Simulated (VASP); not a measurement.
Method: PBEsol GGA, VASP's PBE PAW potentials (set 64) (plane waves; VASP 6.6.1).

A VASP calculation is set up with these files.

**KPOINTS**
```
Automatic
0
G
 8 8 8
0 0 0
```

INCAR:
```
# general
SYSTEM  = Sr
PREC    = Accurate
ENCUT   = 500
LREAL   = F
LASPH   = T

# electronic loop
EDIFF   = 1E-6
NELM    = 100
ALGO    = Normal
LMAXMIX = 4

# smearing
ISMEAR  = 0
SIGMA   = 0.05

# functional
GGA     = PS

# ions
IBRION  = 2
NSW     = 40
ISIF    = 3
EDIFFG  = -0.02

# output
LWAVE   = F
LCHARG  = F
```

**POSCAR**
```
Sr
1.0
  0.0000000000   2.9547327825   2.9547327825
  2.9547327825   0.0000000000   2.9547327825
  2.9547327825   2.9547327825   0.0000000000
Sr
1
Cart
  0.0000000000   0.0000000000   0.0000000000
```

POTCAR, in this order: Sr_sv (PBE.64 set). Program: vasp_std.

The resulting files:

OUTCAR:
```
 ion  position               nearest neighbor table
   1  0.000  0.000  0.000-
  LATTYP: Found a face centered cubic cell.
 ALAT       =     5.9094655650
 Subroutine PRICEL returns:
 Original cell was already a primitive cell.
 Subroutine GETGRP returns: Found 48 space group operations
The static configuration has the point symmetry O_h .
The dynamic configuration has the point symmetry O_h .
 Subroutine INISYM returns: Found 48 space group operations
 Subroutine IBZKPT returns following result:
 Found     29 irreducible k-points:

 Following reciprocal coordinates:
            Coordinates               Weight
  0.000000  0.000000  0.000000      1.000000
  0.125000  0.000000  0.000000      8.000000
  0.250000  0.000000  0.000000      8.000000
  0.375000  0.000000  0.000000      8.000000
  0.500000  0.000000  0.000000      4.000000
  0.125000  0.125000  0.000000      6.000000
  0.250000  0.125000  0.000000     24.000000
  0.375000  0.125000  0.000000     24.000000
  0.500000  0.125000  0.000000     24.000000
 -0.375000  0.125000  0.000000     24.000000
...
```

OSZICAR:
```
       N       E                     dE             d eps       ncg     rms          rms(c)
DAV:   1     0.360169432041E+02    0.36017E+02   -0.49357E+03   522   0.933E+02
DAV:   2    -0.415981888905E+00   -0.36433E+02   -0.36126E+02   565   0.167E+02
DAV:   3    -0.180362400262E+01   -0.13876E+01   -0.13767E+01   766   0.269E+01
DAV:   4    -0.185123122511E+01   -0.47607E-01   -0.47545E-01   765   0.453E+00
DAV:   5    -0.185204583084E+01   -0.81461E-03   -0.81445E-03   778   0.434E-01    0.119E+01
DAV:   6    -0.184855582522E+01    0.34900E-02   -0.57263E-03   677   0.104E+00    0.677E+00
DAV:   7    -0.184634942029E+01    0.22064E-02   -0.10978E-02   743   0.136E+00    0.248E-01
DAV:   8    -0.184633915187E+01    0.10268E-04   -0.10515E-03   703   0.205E-01    0.875E-02
DAV:   9    -0.184635835439E+01   -0.19203E-04   -0.41030E-05   743   0.516E-02    0.400E-02
DAV:  10    -0.184636339281E+01   -0.50384E-05   -0.56982E-06   690   0.231E-02    0.102E-02
DAV:  11    -0.184636298490E+01    0.40791E-06   -0.23336E-07   323   0.448E-03
   1 F= -.18463630E+01 E0= -.18458228E+01  d E =-.184636E+01
```

File OUTCAR:
```
------------------------ aborting loop because EDIFF is reached ----------------------------------------
  FORCE on cell =-STRESS in cart. coord.  units (eV):
  Direction    XX          YY          ZZ          XY          YZ          ZX
  --------------------------------------------------------------------------------------
  Total        0.0100024      0.0100024      0.0100024      0.0000000      0.0000000      0.0000000
  in kB        0.3106209      0.3106209      0.3106209      0.0000000      0.0000000      0.0000000
  external PRESSURE =       0.3106209 kB  Pullay stress =       0.0000000 kB
  volume of cell :       51.59
      direct lattice vectors                 reciprocal lattice vectors
     0.000000000  2.954732782  2.954732782    -0.169220040  0.169220040  0.169220040
     2.954732782  0.000000000  2.954732782     0.169220040 -0.169220040  0.169220040
     2.954732782  2.954732782  0.000000000     0.169220040  0.169220040 -0.169220040
 POSITION                                       TOTAL-FORCE (eV/Angst)
 -----------------------------------------------------------------------------------
      0.00000      0.00000      0.00000         0.000000      0.000000      0.000000
 -----------------------------------------------------------------------------------
    total drift:                               -0.000000     -0.000000     -0.000000
  FREE ENERGIE OF THE ION-ELECTRON SYSTEM (eV)
  ---------------------------------------------------
  free  energy   TOTEN  =        -1.8463629849 eV

  energy  without entropy=       -1.8452825797  energy(sigma->0) =       -1.84582278

 reached required accuracy - stopping structural energy minimisation
```
(Selected blocks of OUTCAR.)

File OUTCAR:
```
 val. band max:        1.5808876968   @ k =  -0.3750   0.3750   0.0000

 cond. band min:       1.7462801863   @ k =  -0.2500   0.5000   0.2500


 Fermi energy:         1.7390283181

 k-point     1 :       0.0000    0.0000    0.0000
  band No.  band energies     occupation
      1     -34.6985      2.00000
      2     -16.5869      2.00000
      3     -16.5869      2.00000
      4     -16.5869      2.00000
      5      -2.0412      2.00000
      6       4.1146      0.00000
      7       4.1146      0.00000
      8       4.1146      0.00000
      9       5.6946      0.00000

 k-point     2 :       0.1250    0.0000    0.0000
  band No.  band energies     occupation
      1     -34.6957      2.00000
      2     -16.6246      2.00000
      3     -16.5919      2.00000
      4     -16.5919      2.00000
      5      -1.7754      2.00000
      6       3.7311      0.00000
      7       4.2296      0.00000
      8       4.2296      0.00000
      9       5.5490      0.00000

 k-point     3 :       0.2500    0.0000    0.0000
  band No.  band energies     occupation
      1     -34.6890      2.00000
      2     -16.7138      2.00000
      3     -16.6038      2.00000
      4     -16.6038      2.00000
      5      -1.0441      2.00000
      6       2.9946      0.00000
      7       4.2777      0.00000
      8       4.2777      0.00000
      9       5.6354      0.00000

 k-point     4 :       0.3750    0.0000    0.0000
  band No.  band energies     occupation
      1     -34.6822      2.00000
      2     -16.8008      2.00000
      3     -16.6157      2.00000
      4     -16.6157      2.00000
      5      -0.0704      2.00000
      6       2.2956      0.00000
      7       4.0594      0.00000
      8       4.0594      0.00000
      9       6.3304      0.00000

 k-point     5 :       0.5000    0.0000    0.0000
  band No.  band energies     occupation
      1     -34.6794      2.00000
      2     -16.8362      2.00000
      3     -16.6206      2.00000
...
```

The crystal is Sr in the fcc structure, a metal: the "val. band max" and "cond. band min" in OUTCAR are only levels on the 8×8×8 mesh, and their distance is no band gap. It was relaxed first, which changed the volume by -8 %.
